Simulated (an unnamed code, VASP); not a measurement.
# Cross-check of GaN between VASP and the unnamed code, part 2 of 2

One calculation is typed for both programs; each brings its own data sets. How far apart do they land? The structure shown is the end of the unnamed-code relaxation below.

VASP 6.6.1 and the unnamed code.

So far. Step 3 (VASP: single point, PBEsol, pair 1): The run ends at a pressure of -4.36 GPa, with forces up to 0.0016 eV/Å.

**6. VASP: single point, PBEsol, pair 2**

Level of this step: PBEsol; plane waves and PAW (Ga_d, N) (VASP).

The same cell, functional, mesh and smearing now go to VASP, with its own data sets.

Contents of INCAR:

```
SYSTEM = GaN
PREC = Accurate
ENCUT = 600
EDIFF = 1E-06
NELM = 120
ISMEAR = -1
SIGMA = 0.02
LREAL = .FALSE.
ALGO = Normal
GGA = PS
NBANDS = 24
LORBIT = 11
LWAVE = .FALSE.
LCHARG = .FALSE.
ISIF = 2
LASPH = .TRUE.
GGA_COMPAT = .FALSE.
EFERMI = MIDGAP
KPAR = 2
```

Contents of POSCAR:

```
GaN
1.0
    3.1560088450      0.0000000000      0.0000000000
   -1.5780044225      2.7331838343      0.0000000000
    0.0000000000      0.0000000000      5.1426214147
Ga N
2 2
Direct
    0.3333333333      0.6666666667      0.0002117142
    0.6666666667      0.3333333333      0.5002117142
    0.6666666667      0.3333333333      0.1236954958
    0.3333333333      0.6666666667      0.6236954958
```

Contents of KPOINTS:

```
Automatic mesh
0
Gamma
10 10 6
0 0 0
```

Potentials, in the order of the species: Ga_d and N (PBE family, release 64).

On the command line:

```bash
mpirun -np 2 vasp_std
```

Numbers of over 12 decimals in the logs are rounded to 6 here.

What it wrote:

```text
[banner, memory and clock lines left out]
running    2 mpi-ranks, on    1 nodes
[...]
[... a notice as in an earlier step ...]

 LDA part: xc-table for (Slater+PW92), standard interpolation
 POSCAR, INCAR and KPOINTS ok, starting setup
[...]
entering main loop
       N       E                     dE             d eps       ncg     rms          rms(c)
DAV:   1     0.288853470327E+03    0.28885E+03   -0.19732E+04  2864   0.305E+03
DAV:   2     0.655952377753E+01   -0.28229E+03   -0.27020E+03  2944   0.550E+02
DAV:   3    -0.288261112669E+02   -0.35386E+02   -0.35053E+02  3176   0.153E+02
DAV:   4    -0.299703917180E+02   -0.11443E+01   -0.11421E+01  3448   0.310E+01
[...]
DAV:  12    -0.262558979285E+02   -0.92537E-05   -0.10239E-04  2896   0.760E-02    0.143E-02
DAV:  13    -0.262558967736E+02    0.11549E-05   -0.65052E-06  3392   0.477E-02    0.155E-03
DAV:  14    -0.262558969529E+02   -0.17935E-06   -0.19731E-06  2432   0.117E-02
   1 F= -.26255897E+02 E0= -.26255897E+02  d E =0.000000E+00
```

OUTCAR, selected parts (step 6):

```text
  Total        1.2684615      1.2684615      1.2781212      0.0000000      0.0000000      0.0000000
  in kB       45.8137944     45.8137944     46.1626803      0.0000000      0.0000000      0.0000000
  external PRESSURE =      45.9300897 kB  Pullay stress =       0.0000000 kB

 POSITION                                       TOTAL-FORCE (eV/Angst)
 -----------------------------------------------------------------------------------
     -0.00000      1.82212      0.00109         0.000000      0.000000      0.000220
      1.57800      0.91106      2.57240        -0.000000      0.000000      0.000220
      1.57800      0.91106      0.63612         0.000000     -0.000000     -0.000220
     -0.00000      1.82212      3.20743         0.000000      0.000000     -0.000220
 -----------------------------------------------------------------------------------
    total drift:                                0.000000      0.000001      0.000151

  FREE ENERGIE OF THE ION-ELECTRON SYSTEM (eV)
  ---------------------------------------------------
  free  energy   TOTEN  =       -26.2558969529 eV

  energy  without entropy=      -26.2558969529  energy(sigma->0) =      -26.25589695

[... 1 part as in an earlier step ...]

[... 2 further parts left out ...]
[key lines of the parts left out:]
E-fermi :   6.5448
```

The run ends at a pressure of 4.59 GPa, with forces up to 2.2e-4 eV/Å.

**7. Differences**

The two programs side by side:

| quantity | unnamed code | VASP | difference |
| --- | --- | --- | --- |
| pressure (GPa) | 5.00 | 4.59 | +0.41 |
| gap on the k mesh (eV) | 2.044 | 2.060 | -0.016 |

A gap on the mesh is an upper bound, since the band edges may lie between its points.

**8. The unnamed code: relaxation, PBEsol**

This run makes the geometry at which the two programs are then compared. The cell compared in this pair holds 42.47 Å³, against 44.36 Å³ for the pair before.

The structure compared here is the end of the unnamed-code relaxation.

Contents of input.yaml:

```yaml
crystal:
  lattice:
    - [3.1826592738, 0.0, 0.0]
    - [-1.5913296369, 2.7562637827, 0.0]
    - [0.0, 0.0, 5.1856051576]
  atoms:
    - { symbol: Ga, position: [0.3333333333, 0.6666666667, 0.0002586496] }
    - { symbol: Ga, position: [0.6666666667, 0.3333333333, 0.5002586496] }
    - { symbol: "N", position: [0.6666666667, 0.3333333333, 0.1236485604] }
    - { symbol: "N", position: [0.3333333333, 0.6666666667, 0.6236485604] }
kpoints:
  mp_grid: { grid: [10, 10, 6] }
scf:
  occupations: { method: fermi_dirac, width: 0.02 }
hamiltonian:
  xc: pbesol
  pseudopotentials: { kind: paw, paw: { folder: soft_1 }, xc_functional: pbe }
basis:
  ecutwfc: 600
output:
  forces: true
  stress: true
relax:
  f_tol: 0.005
  max_steps: 70
  cell: { stress_tol: 0.02, p_target: 15 }
```

On the command line:

```bash
dft run input.yaml --threads 4 --pin off --max-ram 10240MiB --backend cpu --events-out ev --progress --plain --runs-dir out
```

What it wrote:

```text
[...]
Crystal: 4 atoms, lattice volume = 45.489 Å³
Basis set: ecut = 600 eV, 1521 PW (Γ), exchange–correlation on 54×54×90 points (8 copies of the dense FFT grid, shifted against one another)
Bands: 22, of which v1, the nominal top of the filled ones, is band 18 counted from 1 (17 counted from 0)
Symmetry: 12 space group operations
[...]
k-points: 56 of 600 (time reversal used)
[...]
cell:  # Å, volume = 42.4740 Å³
    - [3.110364, 1.3377228290973865e-18, 2.6557071920799102e-18]
    - [-1.555182, 2.693655, -1.3278535960399547e-18]
    - [4.3270258383281565e-18, 0, 5.069551]
  atoms:
    - { symbol: Ga, position: [0.333333, 0.666667, 0.000114888] }
    - { symbol: Ga, position: [0.666667, 0.333333, 0.500115] }
    - { symbol: N, position: [0.666667, 0.333333, 0.123792] }
    - { symbol: N, position: [0.333333, 0.666667, 0.623792] }
[key lines of the parts left out:]
SCF converged after 6 iterations
Free energy (F): -8245.576224 eV
Fermi energy:    11.869181 eV
P = ⅓ Tr σ = 14.9998 GPa (149.998 kbar)
```

Together with a second run for the bands (not shown), it took 13 s on 4 threads of Intel Xeon Platinum 8559C (Emerald Rapids), shared host.

**9. VASP: single point, PBEsol, pair 3**

The same cell, functional, mesh and smearing now go to VASP, with its own data sets.

INCAR is that of step 6.

Contents of POSCAR:

```
GaN
1.0
    3.1103644574      0.0000000000      0.0000000000
   -1.5551822287      2.6936546351      0.0000000000
    0.0000000000      0.0000000000      5.0695510338
Ga N
2 2
Direct
    0.3333333333      0.6666666667      0.0001148881
    0.6666666667      0.3333333333      0.5001148881
    0.6666666667      0.3333333333      0.1237923219
    0.3333333333      0.6666666667      0.6237923219
```

KPOINTS is that of step 6.

On the command line:

```bash
mpirun -np 2 vasp_std
```

What it wrote:

```text
[... set-up lines as in an earlier step ...]
 entering main loop
       N       E                     dE             d eps       ncg     rms          rms(c)
DAV:   1     0.283250176951E+03    0.28325E+03   -0.19792E+04  2920   0.311E+03
DAV:   2     0.363323232087E+01   -0.27962E+03   -0.26763E+03  3040   0.548E+02
DAV:   3    -0.289714118509E+02   -0.32605E+02   -0.32344E+02  3128   0.151E+02
DAV:   4    -0.300300561776E+02   -0.10586E+01   -0.10564E+01  3488   0.303E+01
[...]
DAV:  11    -0.261424275628E+02    0.59056E-04   -0.58726E-04  4288   0.479E-01    0.972E-03
DAV:  12    -0.261424340207E+02   -0.64578E-05   -0.88670E-05  2944   0.726E-02    0.107E-02
DAV:  13    -0.261424330851E+02    0.93558E-06   -0.51193E-06  3288   0.391E-02
   1 F= -.26142433E+02 E0= -.26142433E+02  d E =0.000000E+00
```

Parts of OUTCAR (step 9):

```text
  Total        3.8373180      3.8373180      3.8516011      0.0000000      0.0000000      0.0000000
  in kB      144.7490376    144.7490376    145.2878137      0.0000000      0.0000000      0.0000000
  external PRESSURE =     144.9286296 kB  Pullay stress =       0.0000000 kB

 POSITION                                       TOTAL-FORCE (eV/Angst)
 -----------------------------------------------------------------------------------
     -0.00000      1.79577      0.00058         0.000000      0.000000      0.000634
      1.55518      0.89788      2.53536        -0.000000     -0.000000      0.000634
      1.55518      0.89788      0.62757         0.000000      0.000000     -0.000634
     -0.00000      1.79577      3.16235        -0.000000      0.000000     -0.000634
 -----------------------------------------------------------------------------------
    total drift:                               -0.000000     -0.000000      0.000062

  FREE ENERGIE OF THE ION-ELECTRON SYSTEM (eV)
  ---------------------------------------------------
  free  energy   TOTEN  =       -26.1424330851 eV

  energy  without entropy=      -26.1424330851  energy(sigma->0) =      -26.14243309

[... 1 part as in an earlier step ...]

[... 2 further parts left out ...]
[key lines of the parts left out:]
E-fermi :   7.1914
```

The run ends at a pressure of 14.49 GPa, with forces up to 6.3e-4 eV/Å.

**10. Side by side**

The two programs side by side:

| quantity | unnamed code | VASP | difference |
| --- | --- | --- | --- |
| pressure (GPa) | 15.00 | 14.49 | +0.51 |
| gap on the k mesh (eV) | 2.329 | 2.346 | -0.018 |

A gap on the mesh is an upper bound, since the band edges may lie between its points.

**11. What came out**

- difference in gap on the k mesh (single point, PBEsol, pair 1): -0.014 eV
- difference in gap on the k mesh (single point, PBEsol, pair 2): -0.016 eV
- difference in gap on the k mesh (single point, PBEsol, pair 3): -0.018 eV
- difference in pressure (single point, PBEsol, pair 3): 0.51 GPa

In words: The difference in pressure is 0.51 GPa (single point, PBEsol, pair 3), within the 1 GPa picked in this series as the mark of a large difference. 3 further pairs of this series are not shown here. How closely two codes agree says nothing of how well the functional describes the real material.

[Lines on the potential files, build, host, timing and source positions are cut from VASP's logs without a mark.]

[Logs are printed without paths, hosts, clocks, repeated set-up lines and the standing remarks that a program may print on its own settings, such as how far it seeks lower states.]

[Hosts, paths, dates, database ids (printed as entryN), source tags and the programs' standing remarks are cut or masked in the printed files.]

[VASP runs that did not converge can be left out without a line of their own.]
